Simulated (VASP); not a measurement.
These are PBEsol GGA, VASP's PBE PAW potentials (set 64) (plane waves; VASP) values and carry that method's errors.

The input files of a VASP run:

**INCAR**
```
SYSTEM = ZrO2
PREC = Accurate; ENCUT = 520; LREAL = .False.
LASPH = .True.
EDIFF = 1E-7; NELM = 100; ALGO = Normal
LMAXMIX = 4
ISMEAR = 0; SIGMA = 0.01
GGA = PS
ISIF = 2
LWAVE = .False.; LCHARG = .False.
DIPOL = 0.123 0.137 0.151
LCALCPOL = .True.
```

### KPOINTS
```
Automatic mesh
0
Gamma
5 5 5
0 0 0
```

POSCAR:
```
ZrO2
1
    5.2595969481     0.0000000000     0.0000000000
    0.0000000000     5.0578237777     0.0000000000
    0.0000000000     0.0000000000     5.0759864768
Zr O
4 8
Direct
  0.0307499237   0.7332517787   0.7483242558
  0.9692500763   0.2667482213   0.2483242558
  0.4692500763   0.7332517787   0.2483242558
  0.5307499237   0.2667482213   0.7483242558
  0.2306644955   0.4630063059   0.5013375836
  0.7693355045   0.5369936941   0.0013375836
  0.2693355045   0.4630063059   0.0013375836
  0.7306644955   0.5369936941   0.5013375836
  0.3652819878   0.9318231024   0.6063481607
  0.6347180122   0.0681768976   0.1063481607
  0.1347180122   0.9318231024   0.1063481607
  0.8652819878   0.0681768976   0.6063481607
```

POTCAR, in this order: Zr_sv O (PBE.64 set). Program: vasp_std.

The run wrote:

### OSZICAR
```
       N       E                     dE             d eps       ncg     rms          rms(c)
DAV:   1     0.956153458396E+03    0.95615E+03   -0.54436E+04  3078   0.173E+03
DAV:   2    -0.577219334189E+02   -0.10139E+04   -0.98490E+03  3745   0.482E+02
DAV:   3    -0.136337875651E+03   -0.78616E+02   -0.78236E+02  4060   0.128E+02
DAV:   4    -0.141913617775E+03   -0.55757E+01   -0.55717E+01  4836   0.275E+01
DAV:   5    -0.142165368228E+03   -0.25175E+00   -0.25173E+00  3972   0.456E+00    0.545E+01
DAV:   6    -0.120087359782E+03    0.22078E+02   -0.12139E+02  3822   0.504E+01    0.242E+01
DAV:   7    -0.120126908846E+03   -0.39549E-01   -0.91727E+00  4156   0.125E+01    0.128E+01
DAV:   8    -0.120055345022E+03    0.71564E-01   -0.78910E-01  3883   0.437E+00    0.128E+00
DAV:   9    -0.120053348574E+03    0.19964E-02   -0.13935E-01  3740   0.145E+00    0.697E-01
DAV:  10    -0.120053233578E+03    0.11500E-03   -0.26166E-02  3692   0.878E-01    0.255E-01
DAV:  11    -0.120053549332E+03   -0.31575E-03   -0.22046E-03  3820   0.245E-01    0.527E-02
DAV:  12    -0.120053553799E+03   -0.44673E-05   -0.49222E-04  3692   0.975E-02    0.600E-02
DAV:  13    -0.120053531657E+03    0.22142E-04   -0.25624E-04  3564   0.739E-02    0.222E-02
DAV:  14    -0.120053530054E+03    0.16027E-05   -0.25188E-05  4020   0.245E-02    0.365E-03
DAV:  15    -0.120053530739E+03   -0.68436E-06   -0.17176E-06  4236   0.619E-03    0.219E-03
DAV:  16    -0.120053530610E+03    0.12898E-06   -0.30304E-07  2812   0.276E-03    0.951E-04
DAV:  17    -0.120053530553E+03    0.56847E-07   -0.41248E-08  2252   0.122E-03
   1 F= -.12005353E+03 E0= -.12005353E+03  d E =-.223329-148
```

### OUTCAR
```
------------------------ aborting loop because EDIFF is reached ----------------------------------------
  FORCE on cell =-STRESS in cart. coord.  units (eV):
  Direction    XX          YY          ZZ          XY          YZ          ZX
  --------------------------------------------------------------------------------------
  Total       -0.0382514     -0.0258717     -0.0191278      0.0000000      0.0000000      0.0000000
  in kB       -0.4538593     -0.3069720     -0.2269551      0.0000000      0.0000000      0.0000000
  external PRESSURE =      -0.3292622 kB  Pullay stress =       0.0000000 kB
  volume of cell :      135.03
      direct lattice vectors                 reciprocal lattice vectors
     5.259596948  0.000000000  0.000000000     0.190128637  0.000000000  0.000000000
     0.000000000  5.057823778  0.000000000     0.000000000  0.197713492  0.000000000
     0.000000000  0.000000000  5.075986477     0.000000000  0.000000000  0.197006041
 POSITION                                       TOTAL-FORCE (eV/Angst)
 -----------------------------------------------------------------------------------
      0.16173      3.70866      3.79848         0.003028     -0.018016     -0.005095
      5.09786      1.34917      1.26049        -0.003028      0.018016     -0.005095
      2.46807      3.70866      1.26049        -0.003028     -0.018016     -0.005095
      2.79153      1.34917      3.79848         0.003028      0.018016     -0.005095
      1.21320      2.34180      2.54478         0.012346     -0.014191     -0.001930
      4.04639      2.71602      0.00679        -0.012346      0.014191     -0.001930
      1.41660      2.34180      0.00679        -0.012346     -0.014191     -0.001930
      3.84300      2.71602      2.54478         0.012346      0.014191     -0.001930
      1.92124      4.71300      3.07782         0.006044     -0.011606      0.007026
      3.33836      0.34483      0.53982        -0.006044      0.011606      0.007026
      0.70856      4.71300      0.53982        -0.006044     -0.011606      0.007026
      4.55103      0.34483      3.07782         0.006044      0.011606      0.007026
 -----------------------------------------------------------------------------------
    total drift:                               -0.000000      0.000000     -0.000974
  FREE ENERGIE OF THE ION-ELECTRON SYSTEM (eV)
  ---------------------------------------------------
  free  energy   TOTEN  =      -120.0535305529 eV

  energy  without entropy=     -120.0535305529  energy(sigma->0) =     -120.05353055

            Ionic dipole moment: p[ion]=(     1.00984    -5.82661     0.04072 ) |e| Angst

 Total electronic dipole moment: p[elc]=(    -0.00000    -0.00000     3.11307 ) |e| Angst
```
(Selected blocks of OUTCAR.)

The structure comes from a computed database's ZrO2 entry (Pca2_1); how it stands against other phases isn't given here. It was relaxed first.
